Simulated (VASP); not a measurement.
Consider the following.

```xyz
3
Lattice="0.0000 2.9971 2.9971 2.9971 0.0000 2.9971 2.9971 2.9971 0.0000" Properties=species:S:1:pos:R:3 pbc="T T T"
Pb     2.9971     5.9941     2.9971
F      1.4985     1.4985     1.4985
F      4.4956     4.4956     4.4956
```

Computed with PBE GGA, VASP's PBE PAW potentials (set 64) (plane waves; VASP). Run with 600 eV cut-off, 6×6×6 Γ-centred mesh, Gaussian smearing of 0.050 eV, potentials Pb_d F.

Unless said otherwise, spin-orbit coupling is left out, though it shifts the bands of the heavy elements here.

Each row applies one change to this cell, which was relaxed at other settings and keeps the small stress of the first row; at a fixed cut-off the stress holds a Pulay part, so it need not integrate to ΔE exactly. Stress is in GPa, positive when the cell is compressed; gaps are those on the k-mesh, and 0.00 means metallic.

```tsv
change	ΔE (meV/atom)	σxx	σyy	σzz	largest shear component, with its sign (GPa)	largest force (eV/Å)	gap (eV)
none	0.0	-0.02	-0.02	-0.02	0.00	0.000	4.43
isotropic strain of +0.5 %	0.3	-0.99	-0.99	-0.99	0.00	0.000	4.42
uniaxial strain of -3.0 % along z	6.4	1.63	1.63	3.23	0.00	0.000	4.34
biaxial strain of -1.5 % in the xz plane	5.0	2.43	1.63	2.43	0.00	0.000	4.40
isotropic strain of -1.5 %	9.6	3.39	3.39	3.39	0.00	0.000	4.44
atom 2 (F) moved by 0.050 Å along x	0.9	0.03	0.01	0.01	-0.33	0.114	4.39
atom 3 (F) moved by 0.100 Å along z	3.8	0.09	0.09	0.19	0.67	0.230	4.34
atom 2 (F) moved by -0.150 Å along x	8.6	0.44	0.21	0.21	1.02	0.350	4.29
uniaxial strain of +1.0 % along z	0.2	-0.50	-0.50	-1.04	0.00	0.000	4.41
```

Failed runs are left out, and for metals the shear rows, which the mesh's noise covers.

The compound is PbF2 in the fluorite structure, the β form.
